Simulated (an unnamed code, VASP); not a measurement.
# Sn7H9 (Sn wire along [111], 14 atoms a period, H-terminated): VASP beside the unnamed code, part 2 of 2

Wanted: the spread between two codes on one cell, functional and k mesh. Of the first pair: The structure shown is the start of the unnamed-code relaxation below; VASP solves that cell, so the two are compared at the walk's first step.

VASP 6.6.1 and the unnamed code.

So far. Step 4 (Differences): The forces differ by 8.6 meV/Å r.m.s., which is 5.9 % of the r.m.s. force of 0.147 eV/Å (both taken over all components). Step 5 (unnamed code: relaxation, PBE): This is the run of step 2 again, met here at its other cell.

## 6. VASP: single point, PBE, relaxed atoms in a fixed cell, pair 2

Level of this step: PBE; plane waves and PAW (Sn_d, H) (VASP).

The same cell, functional, mesh and smearing now go to VASP, with its own data sets.

Input file INCAR:

```
SYSTEM = Sn7H9
PREC = Accurate
ENCUT = 500
EDIFF = 1E-06
NELM = 120
ISMEAR = -1
SIGMA = 0.05
LREAL = Auto
ALGO = Normal
GGA = PE
NBANDS = 132
LORBIT = 11
LWAVE = .FALSE.
LCHARG = .FALSE.
ISIF = 2
LASPH = .TRUE.
GGA_COMPAT = .FALSE.
EFERMI = MIDGAP
KPAR = 4
```

Input file POSCAR:

```
Sn7H9
1.0
   14.3600000000      0.0000000000      0.0000000000
    0.0000000000     15.5300000000      0.0000000000
    0.0000000000      0.0000000000     11.1663329331
Sn H
14 18
Direct
    0.5000000000      0.4999702607      0.9986380924
    0.5000000000      0.4999997269      0.2513619076
    0.3383258918      0.4136641935      0.3315474289
    0.5000000000      0.6726469686      0.3315114350
    0.6616741082      0.4136641935      0.3315474289
    0.3385738927      0.4137877344      0.5839284221
    0.5000000000      0.6724044955      0.5838931606
    0.6614261073      0.4137877344      0.5839284221
    0.3385738927      0.5861822532      0.6660715779
    0.5000000000      0.3275654922      0.6661068394
    0.6614261073      0.5861822532      0.6660715779
    0.3383258918      0.5863057942      0.9184525711
    0.5000000000      0.3273230190      0.9184885650
    0.6616741082      0.5863057942      0.9184525711
    0.2403811198      0.4648488606      0.2757687753
    0.3373331692      0.3096428630      0.2757417237
    0.4030759338      0.7254568779      0.2757042676
    0.5969240662      0.7254568779      0.2757042676
    0.6626668308      0.3096428630      0.2757417237
    0.7596188802      0.4648488606      0.2757687753
    0.2408773372      0.6382820642      0.6094946196
    0.5000000000      0.2232885151      0.6094962924
    0.7591226628      0.6382820642      0.6094946196
    0.2408773372      0.3616879235      0.6405053804
    0.5000000000      0.7766814725      0.6405037076
    0.7591226628      0.3616879235      0.6405053804
    0.2403811198      0.5351211270      0.9742312247
    0.3373331692      0.6903271246      0.9742582763
    0.4030759338      0.2745131098      0.9742957324
    0.5969240662      0.2745131098      0.9742957324
    0.6626668308      0.6903271246      0.9742582763
    0.7596188802      0.5351211270      0.9742312247
```

Input file KPOINTS:

```
Automatic mesh
0
Gamma
1 1 6
0 0 0
```

PAW data sets: Sn_d and H (PBE family, release 64).

Run with:

```console
$ mpirun -np 4 vasp_std
```

Numbers of over 12 decimals in the logs are rounded to 6 here.

Log:

```text
[... set-up lines as in an earlier step ...]
 entering main loop
       N       E                     dE             d eps       ncg     rms          rms(c)
DAV:   1     0.158746839536E+04    0.15875E+04   -0.93456E+04  1376   0.130E+03
DAV:   2     0.445571000969E+02   -0.15429E+04   -0.15178E+04  1232   0.317E+02
DAV:   3    -0.105788676856E+03   -0.15035E+03   -0.14976E+03  1200   0.130E+02
DAV:   4    -0.112342049542E+03   -0.65534E+01   -0.65385E+01  1248   0.302E+01
[...]
DAV:  22    -0.107213460857E+03   -0.95904E-05   -0.84199E-07   844   0.338E-03    0.426E-04
DAV:  23    -0.107213462606E+03   -0.17490E-05   -0.13175E-07   800   0.147E-03    0.162E-04
DAV:  24    -0.107213463107E+03   -0.50061E-06   -0.78996E-08   748   0.155E-03
   1 F= -.10721346E+03 E0= -.10721346E+03  d E =-.577206E-10
```

Hardware: 4 MPI ranks of AMD EPYC 7R43 (Zen 3), shared host.

OUTCAR, selected parts (step 6):

```text
  Total       -0.6412254     -0.6874665      2.2238465      0.0000000      0.0004193      0.0000000
  in kB       -0.4125578     -0.4423089      1.4308000      0.0000000      0.0002697      0.0000000
  external PRESSURE =       0.1919777 kB  Pullay stress =       0.0000000 kB

 POSITION                                       TOTAL-FORCE (eV/Angst)
 -----------------------------------------------------------------------------------
      7.18000      7.76454     11.15113         0.000000     -0.000528      0.002829
      7.18000      7.76500      2.80679         0.000000      0.000528     -0.002829
      4.85836      6.42420      3.70217        -0.016887     -0.005527     -0.016554
      7.18000     10.44621      3.70177         0.000000      0.019677     -0.015173
      9.50164      6.42420      3.70217         0.016887     -0.005527     -0.016554
      4.86192      6.42612      6.52034        -0.015770     -0.006439      0.010515
      7.18000     10.44244      6.51995         0.000000      0.017091      0.010138
      9.49808      6.42612      6.52034         0.015770     -0.006439      0.010515
      4.86192      9.10341      7.43758        -0.015770      0.006439     -0.010515
      7.18000      5.08709      7.43797         0.000000     -0.017091     -0.010138
      9.49808      9.10341      7.43758         0.015770      0.006439     -0.010515
      4.85836      9.10533     10.25575        -0.016887      0.005527      0.016554
      7.18000      5.08333     10.25615         0.000000     -0.019677      0.015173
      9.50164      9.10533     10.25575         0.016887      0.005527      0.016554
[...]
-----------------------------------------------------------------------------------
    total drift:                                0.000000      0.000005      0.000001

  FREE ENERGIE OF THE ION-ELECTRON SYSTEM (eV)
  ---------------------------------------------------
  free  energy   TOTEN  =      -107.2134631068 eV

  energy  without entropy=     -107.2134631067  energy(sigma->0) =     -107.21346311

[... 1 part as in an earlier step ...]

[... 2 further parts left out ...]
[key lines of the parts left out:]
E-fermi :  -2.1312
```

## 7. Comparison

What differs besides the data sets and the points named for the pairs above, as far as they apply: the cutoff is 420 eV in the unnamed code and 500 eV in VASP (PREC = Accurate, projectors in real space). Total energies have different zeros and are not compared.

Compared:

| quantity | unnamed code | VASP | difference |
| --- | --- | --- | --- |
| pressure (GPa) | 0.06 | 0.02 | +0.04 |
| gap on the k mesh (eV) | 2.444 | 2.445 | -0.001 |

The largest component of a force difference here is 20 meV/Å. A gap on the mesh is an upper bound, since the band edges may lie between its points.

## 8. The unnamed code: relaxation, PBE

The two programs are compared at the cell with which this relaxation starts, whose forces are those of its first step. The cell compared in this pair holds 2823.95 Å³, against 2490.21 Å³ for the pair before.

The structure compared here is the start of the unnamed-code relaxation; VASP solves that cell, so the two are compared at the walk's first step.

Input file input.yaml:

```yaml
crystal:
  lattice:
    - [14.36, 0.0, 0.0]
    - [0.0, 15.53, 0.0]
    - [0.0, 0.0, 12.6628517798]
  atoms:
    - { symbol: Sn, position: [0.5, 0.49997634, 0.000986434] }
    - { symbol: Sn, position: [0.5, 0.499993648, 0.249013566] }
    - { symbol: H, position: [0.240545431, 0.464776547, 0.284621088] }
    - { symbol: H, position: [0.337323671, 0.309815411, 0.284598876] }
    - { symbol: H, position: [0.403231906, 0.725359358, 0.28457802] }
    - { symbol: H, position: [0.596768094, 0.725359358, 0.28457802] }
    - { symbol: H, position: [0.662676329, 0.309815411, 0.284598876] }
    - { symbol: H, position: [0.759454569, 0.464776547, 0.284621088] }
    - { symbol: Sn, position: [0.340150413, 0.41464182, 0.335972675] }
    - { symbol: Sn, position: [0.5, 0.67068565, 0.335948238] }
    - { symbol: Sn, position: [0.659849587, 0.41464182, 0.335972675] }
    - { symbol: Sn, position: [0.340064096, 0.414582017, 0.58205802] }
    - { symbol: Sn, position: [0.5, 0.670823189, 0.582032787] }
    - { symbol: Sn, position: [0.659935904, 0.414582017, 0.58205802] }
    - { symbol: H, position: [0.241178924, 0.638136185, 0.617570585] }
    - { symbol: H, position: [0.5, 0.223590996, 0.617569378] }
    - { symbol: H, position: [0.758821076, 0.638136185, 0.617570585] }
    - { symbol: H, position: [0.241178924, 0.361833803, 0.632429415] }
    - { symbol: H, position: [0.5, 0.776378991, 0.632430622] }
    - { symbol: H, position: [0.758821076, 0.361833803, 0.632429415] }
    - { symbol: Sn, position: [0.340064096, 0.585387971, 0.66794198] }
    - { symbol: Sn, position: [0.5, 0.329146799, 0.667967213] }
    - { symbol: Sn, position: [0.659935904, 0.585387971, 0.66794198] }
    - { symbol: Sn, position: [0.340150413, 0.585328168, 0.914027325] }
    - { symbol: Sn, position: [0.5, 0.329284337, 0.914051762] }
    - { symbol: Sn, position: [0.659849587, 0.585328168, 0.914027325] }
    - { symbol: H, position: [0.240545431, 0.53519344, 0.965378912] }
    - { symbol: H, position: [0.337323671, 0.690154577, 0.965401124] }
    - { symbol: H, position: [0.403231906, 0.274610629, 0.96542198] }
    - { symbol: H, position: [0.596768094, 0.274610629, 0.96542198] }
    - { symbol: H, position: [0.662676329, 0.690154577, 0.965401124] }
    - { symbol: H, position: [0.759454569, 0.53519344, 0.965378912] }
kpoints:
  mp_grid: { grid: [1, 1, 5] }
  band_path: { path: ["Γ", Z], npoints: 90 }
scf:
  occupations: { method: fermi_dirac, width: 0.05 }
hamiltonian:
  xc: pbe
  pseudopotentials: { kind: paw, paw: { folder: soft_1 } }
relax:
  max_steps: 40
  f_tol: 0.02
output:
  stress: true
```

Run with:

```console
$ dft run input.yaml --threads 4 --pin off --max-ram 16384MiB --backend cpu --events-out ev --progress --plain --runs-dir out
```

Log:

```text
[...]
Crystal: 32 atoms, lattice volume = 2823.953 Å³
Basis set: ecut = 420 eV, 55147 PW (Γ), exchange–correlation on 192×216×180 points (8 copies of the dense FFT grid, shifted against one another)
Bands: 139, of which v1, the nominal top of the filled ones, is band 107 counted from 1 (106 counted from 0)
Symmetry: 4 space group operations
[...]
k-points: 3 of 5
[...]
- { symbol: Sn, position: [0.344704, 0.582906, 0.671964] }
    - { symbol: Sn, position: [0.5, 0.334123, 0.671982] }
    - { symbol: Sn, position: [0.655296, 0.582906, 0.671964] }
    - { symbol: Sn, position: [0.346174, 0.582116, 0.899853] }
    - { symbol: Sn, position: [0.5, 0.335720, 0.899873] }
    - { symbol: Sn, position: [0.653826, 0.582116, 0.899853] }
[...]
- { symbol: H, position: [0.403618, 0.276052, 0.938407] }
    - { symbol: H, position: [0.596382, 0.276052, 0.938407] }
    - { symbol: H, position: [0.661515, 0.689132, 0.938386] }
    - { symbol: H, position: [0.757911, 0.534781, 0.938362] }
[key lines of the parts left out:]
P = ⅓ Tr σ = -0.1870 GPa (-1.870 kbar)
```

It took 7.4 min on 4 threads of Arm Neoverse V2, shared host; peak memory 9.6 GiB.

## 9. VASP: single point, PBE, start cell, pair 3

The same cell, functional, mesh and smearing now go to VASP, with its own data sets.

INCAR, as its differences from that of step 6:

```diff
@@ -2,3 +2,3 @@
 PREC = Accurate
-ENCUT = 500
+ENCUT = 400
 EDIFF = 1E-06
@@ -18,2 +18,2 @@
 EFERMI = MIDGAP
-KPAR = 4
+KPAR = 2
```

Input file POSCAR:

```
Sn7H9
1.0
   14.3600000000      0.0000000000      0.0000000000
    0.0000000000     15.5300000000      0.0000000000
    0.0000000000      0.0000000000     12.6628517798
Sn H
14 18
Direct
    0.5000000000      0.4999763683      0.0009864287
    0.5000000000      0.4999936252      0.2490135757
    0.3401504178      0.4146418222      0.3359726516
    0.5000000000      0.6706856406      0.3359482496
    0.6598495822      0.4146418222      0.3359726516
    0.3400640669      0.4145820347      0.5820580165
    0.5000000000      0.6708231809      0.5820327852
    0.6599359331      0.4145820347      0.5820580165
    0.3400640669      0.5853879587      0.6679419879
    0.5000000000      0.3291468126      0.6679672191
    0.6599359331      0.5853879587      0.6679419879
    0.3401504178      0.5853281712      0.9140273528
    0.5000000000      0.3292843528      0.9140517548
    0.6598495822      0.5853281712      0.9140273528
    0.2405454039      0.4647765614      0.2846211069
    0.3373236769      0.3098153896      0.2845988766
    0.4032318942      0.7253593690      0.2845780281
    0.5967681058      0.7253593690      0.2845780281
    0.6626763231      0.3098153896      0.2845988766
    0.7594545961      0.4647765614      0.2846211069
    0.2411788997      0.6381361880      0.6175705936
    0.5000000000      0.2235909852      0.6175693696
    0.7588211003      0.6381361880      0.6175705936
    0.2411788997      0.3618338055      0.6324294108
    0.5000000000      0.7763790084      0.6324306348
    0.7588211003      0.3618338055      0.6324294108
    0.2405454039      0.5351934320      0.9653788975
    0.3373236769      0.6901546039      0.9654011278
    0.4032318942      0.2746106245      0.9654219762
    0.5967681058      0.2746106245      0.9654219762
    0.6626763231      0.6901546039      0.9654011278
    0.7594545961      0.5351934320      0.9653788975
```

Input file KPOINTS:

```
Automatic mesh
0
Gamma
1 1 5
0 0 0
```

Run with:

```console
$ mpirun -np 4 vasp_std
```

Log:

```text
[banner, memory and clock lines left out]
running    4 mpi-ranks, on    1 nodes
[...]
LDA part: xc-table for (Slater+PW92), standard interpolation
 POSCAR, INCAR and KPOINTS ok, starting setup
[...]
entering main loop
       N       E                     dE             d eps       ncg     rms          rms(c)
DAV:   1     0.144329626846E+04    0.14433E+04   -0.84523E+04  1032   0.107E+03
DAV:   2     0.311691690035E+02   -0.14121E+04   -0.13943E+04   908   0.293E+02
DAV:   3    -0.105799932595E+03   -0.13697E+03   -0.13637E+03   936   0.118E+02
DAV:   4    -0.111030564952E+03   -0.52306E+01   -0.52177E+01   880   0.265E+01
[...]
DAV:  22    -0.105845989446E+03   -0.94265E-05   -0.39019E-07   576   0.229E-03    0.346E-04
DAV:  23    -0.105845994052E+03   -0.46059E-05   -0.34004E-07   544   0.151E-03    0.245E-04
DAV:  24    -0.105845994985E+03   -0.93370E-06   -0.11162E-07   584   0.116E-03
   1 F= -.10584599E+03 E0= -.10584599E+03  d E =-.419779E-05
```

From OUTCAR (step 9):

```text
  Total       -4.5374087     -4.5922904    -26.6596651      0.0000000     -0.0017888      0.0000000
  in kB       -2.5743113     -2.6054486    -15.1254343      0.0000000     -0.0010149      0.0000000
  external PRESSURE =      -6.7683981 kB  Pullay stress =       0.0000000 kB

 POSITION                                       TOTAL-FORCE (eV/Angst)
 -----------------------------------------------------------------------------------
      7.18000      7.76463      0.01249         0.000000      0.001107      0.255035
      7.18000      7.76490      3.15322         0.000000     -0.001107     -0.255035
      4.88456      6.43939      4.25437        -0.021665     -0.012490      0.414051
      7.18000     10.41575      4.25406         0.000000      0.026402      0.415276
      9.47544      6.43939      4.25437         0.021665     -0.012490      0.414051
      4.88332      6.43846      7.37051        -0.046242     -0.025622     -0.427855
      7.18000     10.41788      7.37019         0.000000      0.053984     -0.428456
      9.47668      6.43846      7.37051         0.046242     -0.025622     -0.427855
      4.88332      9.09107      8.45805        -0.046242      0.025622      0.427855
      7.18000      5.11165      8.45837         0.000000     -0.053984      0.428456
      9.47668      9.09107      8.45805         0.046242      0.025622      0.427855
      4.88456      9.09015     11.57419        -0.021665      0.012490     -0.414051
      7.18000      5.11379     11.57450         0.000000     -0.026402     -0.415276
      9.47544      9.09015     11.57419         0.021665      0.012490     -0.414051
[...]
-----------------------------------------------------------------------------------
    total drift:                                0.000000     -0.000006      0.000002

  FREE ENERGIE OF THE ION-ELECTRON SYSTEM (eV)
  ---------------------------------------------------
  free  energy   TOTEN  =      -105.8459949852 eV

  energy  without entropy=     -105.8459907874  energy(sigma->0) =     -105.84599289

[... 3 further parts left out ...]
[key lines of the parts left out:]
E-fermi :  -2.9849
```

## 10. Differences

Forces on 10 of the 32 atoms, those with the largest forces and the largest differences (eV/Å; atoms numbered as in POSCAR):

| atom | unnamed code x, y, z | VASP x, y, z |
| --- | --- | --- |
| Sn3 | -0.012, -0.007, 0.427 | -0.022, -0.012, 0.414 |
| Sn5 | 0.012, -0.007, 0.427 | 0.022, -0.012, 0.414 |
| Sn6 | -0.038, -0.022, -0.436 | -0.046, -0.026, -0.428 |
| Sn7 | 0.000, 0.043, -0.436 | 0.000, 0.054, -0.428 |
| Sn8 | 0.038, -0.022, -0.436 | 0.046, -0.026, -0.428 |
| Sn9 | -0.038, 0.022, 0.436 | -0.046, 0.026, 0.428 |
| Sn10 | 0.000, -0.043, 0.436 | 0.000, -0.054, 0.428 |
| Sn11 | 0.038, 0.022, 0.436 | 0.046, 0.026, 0.428 |
| Sn13 | 0.000, -0.014, -0.427 | 0.000, -0.026, -0.415 |
| Sn14 | 0.012, 0.007, -0.427 | 0.022, 0.012, -0.414 |

The forces differ by 7.5 meV/Å r.m.s., which is 4.0 % of the r.m.s. force of 0.185 eV/Å (both taken over all components).

## 11. Outcome

| Quantity | Value |
| --- | --- |
| r.m.s. force difference (single point, PBE, start cell, pair 1) | 8.6 meV/Å |
| difference in gap on the k mesh (single point, PBE, relaxed atoms in a fixed cell, pair 2) | -5.6e-4 eV |
| r.m.s. force difference (single point, PBE, relaxed atoms in a fixed cell, pair 2) | 11 meV/Å |
| r.m.s. force difference (single point, PBE, start cell, pair 3) | 7.5 meV/Å |

What this shows: The r.m.s. force difference is 11 meV/Å (single point, PBE, relaxed atoms in a fixed cell, pair 2), at about the 12 meV/Å picked in this series as the mark of a large difference. 1 further pair of this series is not shown here. Such differences can come from data sets, numerical settings and the points named under the comparisons, not from the functional's error against experiment.

[Lines on the potential files, build, host, timing and source positions are cut from VASP's logs without a mark.]

[Logs are printed without paths, hosts, clocks, repeated set-up lines and the standing remarks that a program may print on its own settings, such as how far it seeks lower states.]

[Hosts, paths, dates, database ids (printed as entryN), source tags and the programs' standing remarks are cut or masked in the printed files.]

[VASP runs that did not converge can be left out without a line of their own.]
